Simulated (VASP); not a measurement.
Method: LDA (Ceperley-Alder, Perdew-Zunger), VASP's LDA PAW potentials (set 64) (plane waves; VASP 6.6.1).

VASP ran on this input.

### INCAR
```
SYSTEM  =  InSb
PREC  =  Accurate; ENCUT  =  500; LREAL  =  .False.
LASPH  =  .True.
EDIFF  =  1E-6; NELM  =  100; ALGO  =  Normal
LMAXMIX  =  4
ISMEAR  =  0; SIGMA  =  0.05
IBRION  =  2; NSW  =  40; ISIF  =  3
EDIFFG  =  -0.02; PSTRESS  =  100
LWAVE  =  .False.; LCHARG  =  .False.
```

File KPOINTS:
```
Automatic mesh
0
Gamma
8 8 8
0 0 0
```

POSCAR:
```
InSb
1
    0.0000000000     3.0710099801     3.0710099801
    3.0710099801     0.0000000000     3.0710099801
    3.0710099801     3.0710099801    -0.0000000000
In Sb
1 1
Direct
  0.0000000000   0.0000000000   0.0000000000
  0.2500000000   0.2500000000   0.2500000000
```

POTCAR, in this order: In_d Sb (LDA.64 set). Program: vasp_std.

Unless said otherwise, spin-orbit coupling is left out, though it shifts the bands of the heavy elements here.

**Question.** Predict the energy per atom (σ→0) and band gap (on the k-mesh).

**Answer.** 
```
Item                               Value
------------------------  --------------
energy per atom (σ→0)     -3.979 eV/atom
band gap (on the k-mesh)         0.60 eV
```

### OSZICAR
```
...
       N       E                     dE             d eps       ncg     rms          rms(c)
DAV:   1    -0.795779016062E+01   -0.69802E-02   -0.13081E-02   944   0.251E+00    0.148E-01
DAV:   2    -0.795733654998E+01    0.45361E-03   -0.10160E-03   924   0.802E-01    0.506E-02
DAV:   3    -0.795726457314E+01    0.71977E-04   -0.20898E-04  1019   0.327E-01    0.309E-02
DAV:   4    -0.795726294219E+01    0.16310E-05   -0.79298E-06   769   0.293E-02    0.213E-02
DAV:   5    -0.795726107422E+01    0.18680E-05   -0.12745E-06   569   0.122E-02    0.751E-03
DAV:   6    -0.795726093373E+01    0.14049E-06   -0.63939E-07   377   0.980E-03
   3 F= -.43459304E+01 E0= -.43459304E+01  d E =-.201631E-04
```

The compound is InSb in the zinc blende structure. This run relaxes it under an external pressure of 10 GPa, where the structure is hypothetical: real InSb turns into denser, metallic phases at lower pressure. F and E0 in the last line of OSZICAR include the pressure–volume term, which the energy per atom in the table leaves out. Symmetry was kept, so distortions that lower it aren't found.
